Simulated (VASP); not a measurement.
Computed with modified Becke-Johnson potential (mBJ), VASP's PBE PAW potentials (set 64) (plane waves; VASP).

The input files of a VASP run:

INCAR:
```
# general
SYSTEM =Al8N8
PREC   =Accurate
ENCUT  =500   # plane-wave cut-off (eV)
LREAL  =Auto   # projection in real space or not
LASPH  =T

# electronic loop
EDIFF  =1E-6   # SCF stop (eV)
NELM   =200   # most electronic steps
ALGO   =Normal   # blocked Davidson
LMIXTAU=T

# smearing
ISMEAR =0   # Gaussian
SIGMA  =0.05

# functional
METAGGA=MBJ

# ions
ISIF   =0

# output
LWAVE  =F
LCHARG =F
```

KPOINTS:
```
Automatic mesh
0
Gamma
4 4 4
0 0 0
```

POSCAR:
```
Al8N8
1
    3.1294134500    -5.4203030815     0.0000000000
    3.1294134500     5.4203030815     0.0000000000
    0.0000000000     0.0000000000     5.0095644248
Al N
8 8
Direct
  0.3333330000   0.1666660000   0.5000332414
  0.1666660000   0.3333330000   0.0000332414
  0.3333340000   0.6666660000   0.5000332414
  0.1666670000   0.8333330000   0.0000332414
  0.8333340000   0.1666670000   0.5000332414
  0.6666660000   0.3333330000   0.0000332414
  0.8333340000   0.6666660000   0.5000332414
  0.6666660000   0.8333330000   0.0000332414
  0.3333330000   0.1666660000   0.8819667586
  0.1666660000   0.3333330000   0.3819667586
  0.3333340000   0.6666660000   0.8819667586
  0.1666670000   0.8333330000   0.3819667586
  0.8333340000   0.1666670000   0.8819667586
  0.6666660000   0.3333330000   0.3819667586
  0.8333340000   0.6666660000   0.8819667586
  0.6666660000   0.8333330000   0.3819667586
```

POTCAR, in this order: Al N (PBE.64 set). Program: vasp_std. Read from the step before: WAVECAR.

The run wrote:

**OSZICAR**
```
       N       E                     dE             d eps       ncg     rms          rms(c)
DAV:   1     0.171333381190E+03    0.17133E+03   -0.14705E+01   984   0.225E+01    0.500E+00
DAV:   2     0.170269145124E+03   -0.10642E+01   -0.10217E+01   984   0.202E+01    0.596E+00
DAV:   3     0.169391289066E+03   -0.87786E+00   -0.44822E-01  1159   0.284E+00    0.656E+00
DAV:   4     0.170782041055E+03    0.13908E+01   -0.80002E-02  1053   0.132E+00    0.541E+00
DAV:   5     0.177765562815E+03    0.69835E+01   -0.34831E+00  1122   0.833E+00    0.833E-01
DAV:   6     0.178186686969E+03    0.42112E+00   -0.19775E-01  1020   0.288E+00    0.111E+00
DAV:   7     0.178424555074E+03    0.23787E+00   -0.10280E-01  1050   0.176E+00    0.941E-01
DAV:   8     0.178052417325E+03   -0.37214E+00   -0.12857E-02  1153   0.593E-01    0.135E+00
DAV:   9     0.179337404486E+03    0.12850E+01   -0.13137E-01  1008   0.218E+00    0.274E-01
DAV:  10     0.179337449643E+03    0.45157E-04   -0.11303E-02  1050   0.642E-01    0.260E-01
DAV:  11     0.179624547697E+03    0.28710E+00   -0.29508E-03  1105   0.287E-01    0.393E-01
DAV:  12     0.179691008982E+03    0.66461E-01   -0.58218E-04  1028   0.155E-01    0.391E-01
DAV:  13     0.179444370500E+03   -0.24664E+00   -0.66382E-04  1156   0.105E-01    0.319E-01
DAV:  14     0.178850847278E+03   -0.59352E+00   -0.11718E-02  1093   0.470E-01    0.493E-01
DAV:  15     0.178489676107E+03   -0.36117E+00   -0.90804E-04  1164   0.198E-01    0.623E-01
DAV:  16     0.178329801319E+03   -0.15987E+00   -0.12106E-03  1043   0.192E-01    0.704E-01
DAV:  17     0.178181088785E+03   -0.14871E+00   -0.10129E-04  1131   0.536E-02    0.804E-01
DAV:  18     0.178137628820E+03   -0.43460E-01   -0.55161E-04  1034   0.102E-01    0.839E-01
DAV:  19     0.178357099310E+03    0.21947E+00   -0.17938E-03  1026   0.156E-01    0.695E-01
DAV:  20     0.178834142321E+03    0.47704E+00   -0.36288E-03  1137   0.232E-01    0.394E-01
DAV:  21     0.178937037034E+03    0.10289E+00   -0.10788E-03  1010   0.200E-01    0.373E-01
DAV:  22     0.179070232834E+03    0.13320E+00   -0.19348E-04  1090   0.857E-02    0.277E-01
DAV:  23     0.179243489985E+03    0.17326E+00   -0.31221E-04  1077   0.112E-01    0.154E-01
DAV:  24     0.179334691584E+03    0.91202E-01   -0.10568E-04  1125   0.638E-02    0.990E-02
DAV:  25     0.179407600746E+03    0.72909E-01   -0.13943E-04  1120   0.575E-02    0.476E-02
DAV:  26     0.179451225340E+03    0.43625E-01   -0.86597E-05  1148   0.524E-02    0.203E-02
DAV:  27     0.179476787007E+03    0.25562E-01   -0.22901E-05  1108   0.239E-02    0.122E-02
DAV:  28     0.179475599109E+03   -0.11879E-02   -0.97246E-06  1077   0.184E-02    0.517E-03
DAV:  29     0.179478677383E+03    0.30783E-02   -0.91437E-07   542   0.556E-03    0.785E-03
DAV:  30     0.179472568247E+03   -0.61091E-02   -0.43625E-07   534   0.405E-03    0.169E-03
DAV:  31     0.179470994024E+03   -0.15742E-02   -0.19389E-07   534   0.326E-03    0.106E-03
DAV:  32     0.179470276353E+03   -0.71767E-03   -0.17256E-08   534   0.103E-03    0.463E-04
DAV:  33     0.179469694304E+03   -0.58205E-03   -0.21209E-09   534   0.300E-04    0.327E-04
DAV:  34     0.179469625880E+03   -0.68424E-04   -0.56145E-09   534   0.465E-04    0.386E-04
DAV:  35     0.179469775492E+03    0.14961E-03   -0.69816E-10   534   0.179E-04    0.259E-04
DAV:  36     0.179469749847E+03   -0.25646E-04   -0.28859E-10   534   0.115E-04    0.283E-04
DAV:  37     0.179469909720E+03    0.15987E-03   -0.35611E-10   534   0.812E-05    0.140E-04
DAV:  38     0.179470008806E+03    0.99086E-04   -0.21390E-10   534   0.972E-05    0.756E-05
DAV:  39     0.179470067470E+03    0.58665E-04   -0.18518E-10   534   0.735E-05    0.540E-05
DAV:  40     0.179470097548E+03    0.30077E-04   -0.12232E-11   533   0.302E-05    0.429E-05
DAV:  41     0.179470103977E+03    0.64293E-05   -0.55135E-12   531   0.150E-05    0.426E-05
DAV:  42     0.179470106609E+03    0.26314E-05    0.11123E-11   531   0.821E-06    0.422E-05
DAV:  43     0.179470112124E+03    0.55154E-05    0.20792E-12   507   0.409E-06    0.422E-05
DAV:  44     0.179470112053E+03   -0.70716E-07    0.96791E-12   507   0.432E-06
   1 F= 0.17947011E+03 E0= 0.17947011E+03  d E =-.183271E-13
```

File OUTCAR:
```
------------------------ aborting loop because EDIFF is reached ----------------------------------------
  volume of cell :      169.95
      direct lattice vectors                 reciprocal lattice vectors
     3.129413450 -5.420303082  0.000000000     0.159774350 -0.092245764  0.000000000
     3.129413450  5.420303082  0.000000000     0.159774350  0.092245764  0.000000000
     0.000000000  0.000000000  5.009564425     0.000000000  0.000000000  0.199618153
  FREE ENERGIE OF THE ION-ELECTRON SYSTEM (eV)
  ---------------------------------------------------
  free  energy   TOTEN  =       179.4701120531 eV

  energy  without entropy=      179.4701120531  energy(sigma->0) =      179.47011205

     CMBJ =    1.0000

     CMBJA=   -0.0120

     CMBJB=    1.0230

     CMBJE=    0.5000

    CMBJ =    1.2935
```
(Selected blocks of OUTCAR.)

OUTCAR:
```
 val. band max:        6.0188642103   @ k =   0.0000   0.0000   0.0000

 cond. band min:      11.2264422577   @ k =   0.0000   0.0000   0.0000


 Fermi energy:         6.2633198133

 k-point     1 :       0.0000    0.0000    0.0000
  band No.  band energies     occupation
      1      -9.5331      2.00000
      2      -7.8684      2.00000
      3      -7.8684      2.00000
      4      -7.8684      2.00000
      5      -7.7161      2.00000
      6      -7.2738      2.00000
      7      -7.2738      2.00000
      8      -7.2738      2.00000
      9       0.5053      2.00000
     10       0.9882      2.00000
     11       0.9882      2.00000
     12       0.9882      2.00000
     13       2.1089      2.00000
     14       2.1090      2.00000
     15       2.1090      2.00000
     16       2.8962      2.00000
     17       2.8963      2.00000
     18       2.8963      2.00000
     19       3.9951      2.00000
     20       3.9951      2.00000
     21       3.9951      2.00000
     22       4.4310      2.00000
     23       4.4310      2.00000
     24       4.4310      2.00000
     25       5.1435      2.00000
     26       5.1436      2.00000
     27       5.3083      2.00000
     28       5.3083      2.00000
     29       5.3083      2.00000
     30       5.7974      2.00000
     31       5.7974      2.00000
     32       6.0189      2.00000
     33      11.2264      0.00000
     34      13.1936      0.00000
     35      13.1936      0.00000
     36      13.1936      0.00000
     37      13.2424      0.00000
     38      13.2424      0.00000
     39      13.2425      0.00000
     40      13.7715      0.00000
     41      15.2325      0.00000

 k-point     2 :       0.2500   -0.0000    0.0000
  band No.  band energies     occupation
      1      -9.3583      2.00000
      2      -8.2476      2.00000
      3      -7.9018      2.00000
      4      -7.9017      2.00000
      5      -7.6225      2.00000
      6      -7.2508      2.00000
      7      -7.2464      2.00000
...
```

mBJ is a potential without an energy functional, so only the levels count.

The cell is a supercell. The cell's shape comes from a PBE relaxation.
